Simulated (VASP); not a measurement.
Input:

```xyz
16
Lattice="1.4716 -2.5488 0.0000 1.4716 2.5488 0.0000 0.0000 0.0000 23.0623" Properties=species:S:1:pos:R:3 pbc="T T T"
Ti     0.0000     0.0000     3.5555
Ti     0.0000     0.0000    15.0867
Ti     0.0000     0.0000    19.5068
Ti     0.0000     0.0000     7.9756
Ti     1.4716     0.8496     1.2395
Ti     1.4716    -0.8496    12.7707
Ti     1.4716    -0.8496    21.8228
Ti     1.4716     0.8496    10.2916
Al     1.4716     0.8496     5.7656
Al     1.4716    -0.8496    17.2967
N      0.0000     0.0000     0.0000
N      0.0000     0.0000    11.5311
N      1.4716     0.8496    13.9678
N      1.4716    -0.8496     2.4367
N      1.4716    -0.8496     9.0944
N      1.4716     0.8496    20.6256
```

All values below come from LDA (Ceperley-Alder, Perdew-Zunger), VASP's LDA PAW potentials (set 64) (plane waves; VASP). Run with LREAL = Auto, 520 eV cut-off, 13×13×2 Γ-centred mesh, tetrahedra with Blöchl corrections, potentials Ti_sv Al N.

Q: Tabulate the total density of states (states/eV per cell) against energy (eV; zero at the valence-band maximum or, without a gap, the Fermi level).

A: 
| E (eV) | DOS (states/eV) |
|---|---|
| -9.95 | 0.00 |
| -9.36 | 0.00 |
| -8.87 | 0.00 |
| -8.29 | 0.70 |
| -7.70 | 2.68 |
| -7.12 | 6.14 |
| -6.63 | 10.9 |
| -6.04 | 11.7 |
| -5.46 | 23.4 |
| -4.97 | 11.2 |
| -4.38 | 7.38 |
| -3.80 | 6.25 |
| -3.31 | 1.61 |
| -2.72 | 0.98 |
| -2.14 | 7.11 |
| -1.55 | 5.10 |
| -1.06 | 8.68 |
| -0.48 | 6.82 |
| 0.11 | 1.76 |
| 0.60 | 9.46 |
| 1.18 | 12.2 |
The table stops at 1.18 eV because the run held few empty bands; the Ti d states continue above it.
Within 2 eV below the Fermi level the largest weight inside VASP's projection spheres is Ti d.

The compound is Ti4AlN3 in the sg194 structure. It was relaxed first.
